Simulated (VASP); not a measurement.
Consider the following.

```yaml
crystal:
  lattice:
    - [1.67684, -2.90437, 0.00000]
    - [1.67684, 2.90437, 0.00000]
    - [0.00000, 0.00000, 5.52558]
  atoms:
    - { symbol: Ti, position: [0.00000, 0.00000, 0.00000] }
    - { symbol: S, position: [0.33333, 0.66667, 0.25915] }
    - { symbol: S, position: [0.66667, 0.33333, 0.74085] }
```

These are PBE GGA with D3 dispersion (Becke-Johnson damping), VASP's PBE PAW potentials (set 64) (plane waves; VASP) values and carry that method's errors. Numerical set-up: 520 eV cut-off, 12×12×6 Γ-centred mesh, tetrahedra with Blöchl corrections, potentials Ti_sv S.

**Question.** Tabulate the total density of states (states/eV per cell) against energy (eV; zero at the valence-band maximum or, without a gap, the Fermi level).

**Answer.** 
```
E (eV) | DOS (states/eV)
    -9.96 |  0.00
    -9.75 |  0.00
    -9.54 |  0.00
    -9.23 |  0.00
    -9.02 |  0.00
    -8.81 |  0.00
    -8.60 |  0.00
    -8.39 |  0.00
    -8.18 |  0.00
    -7.87 |  0.00
    -7.66 |  0.00
    -7.45 |  0.00
    -7.24 |  0.00
    -7.03 |  0.00
    -6.82 |  0.00
    -6.50 |  0.00
    -6.29 |  0.00
    -6.08 |  0.00
    -5.87 |  0.00
    -5.66 |  0.02
    -5.46 | ### 0.63
    -5.14 | ####### 1.34
    -4.93 | ########## 1.91
    -4.72 | ################### 3.72
    -4.51 | ################ 3.19
    -4.30 | ########## 1.95
    -4.09 | ######### 1.77
    -3.78 | ##### 1.03
    -3.57 | ######### 1.83
    -3.36 | ############ 2.37
    -3.15 | ############## 2.78
    -2.94 | ########################## 5.14
    -2.73 | ############################## 6.01
    -2.41 | ############# 2.51
    -2.20 | ############ 2.46
    -1.99 | ############ 2.48
    -1.78 | ############# 2.64
    -1.57 | ############## 2.84
    -1.36 | ############ 2.49
    -1.05 | ###### 1.29
    -0.84 | ##### 0.95
    -0.63 | #### 0.74
    -0.42 | ### 0.50
    -0.21 | ## 0.31
     0.00 | ## 0.36
     0.31 | ####### 1.34
     0.52 | ########## 2.08
     0.73 | ################## 3.69
     0.94 | ######## 1.67
     1.15 | ####### 1.34
     1.36 | ########### 2.18
     1.68 | ############################# 5.75
     1.89 | ###################### 4.47
     2.10 | ################## 3.54
     2.30 |  0.00
     2.51 |  0.00
     2.72 |  0.00
```
Within 2 eV below the Fermi level the largest weight inside VASP's projection spheres is S p, then Ti d.

The compound is TiS2 in the 1T layered structure. It was relaxed first, which changed the volume by -6 %.
